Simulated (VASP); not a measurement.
Here is a VASP 6.6.1 calculation.

File INCAR:

```
PREC = Accurate
ENCUT = 520
EDIFF = 1E-7
ISMEAR = 0
SIGMA = 0.02
LREAL = False
LASPH = True
NELM = 100
ALGO = Normal
ISIF = 2
LWAVE = False
LCHARG = False
LDIPOL = True
IDIPOL = 3
DIPOL = 0.5 0.5 0.500
GGA = PE
IVDW = 12
NBANDS = 15
```

KPOINTS

```
regular mesh
0
Gamma
  9 9 1
```

POSCAR

```
MgBr2
1.0
    3.7240024052      0.0000000000      0.0000000000
   -1.8620012026      3.2250806867      0.0000000000
    0.0000000000      0.0000000000     32.0000000000
Mg Br
1 2
Direct
    0.0000000000      0.0000000000      0.5000000000
    0.3333333333      0.6666666667      0.5522291936
    0.3333333333      0.6666666667      0.4477708064
```

Potentials or basis: VASP PAW PBE potentials, release 64 (Mg, Br).

Command:

```bash
$ cat potpaw_PBE.64/Mg/POTCAR potpaw_PBE.64/Br/POTCAR > POTCAR
$ mpirun -np 1 vasp_std > vasp.out
```

(1) Estimate the band gap on the k mesh.

(2) Predict the largest force.

Results:

(1) 3.82 eV, direct.

(2) 0.014 eV/Å.

Cost: the PBE+D3(BJ) single point behind this (3 atoms in its input) took 83 s of wall time on one MPI rank of Intel Xeon 6975P-C (Granite Rapids). The host was shared, so the time is rough.
